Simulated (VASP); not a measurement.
Input:

```
CELL_PARAMETERS angstrom
      2.83686     0.00000     0.00000
      0.00000     2.83686     0.00000
      0.00000     0.00000    26.89473
ATOMIC_POSITIONS crystal
  Al 0.50000 0.00000 0.31354
  Al 0.00000 0.50000 0.38812
  Al 0.50000 0.00000 0.46271
  Al 0.00000 0.50000 0.53729
  Al 0.50000 0.00000 0.61188
  Al 0.00000 0.50000 0.68646
```

All values below come from PBEsol GGA, VASP's PBE PAW potentials (set 64) (plane waves; VASP). Run with PREC = Normal, EDIFF = 1E-5, 400 eV cut-off, 10×10×1 Γ-centred mesh, first-order Methfessel-Paxton smearing of 0.10 eV, potentials Al.

### Question
The ions are relaxed. Which structure does the run end with?

### Answer

```
CELL_PARAMETERS angstrom
      2.83686     0.00000     0.00000
      0.00000     2.83686     0.00000
      0.00000     0.00000    26.89473
ATOMIC_POSITIONS crystal
  Al 0.50000 0.00000 0.30965
  Al 0.00000 0.50000 0.38517
  Al 0.50000 0.00000 0.46174
  Al 0.00000 0.50000 0.53826
  Al 0.50000 0.00000 0.61483
  Al 0.00000 0.50000 0.69035
```

### Question
How much energy does the relaxation gain?

### Answer
The energy (σ→0) changes by -3.8 meV/atom, in 11 ionic steps.

The cell is a thin slab with vacuum, built from Al (fcc): (100) face.
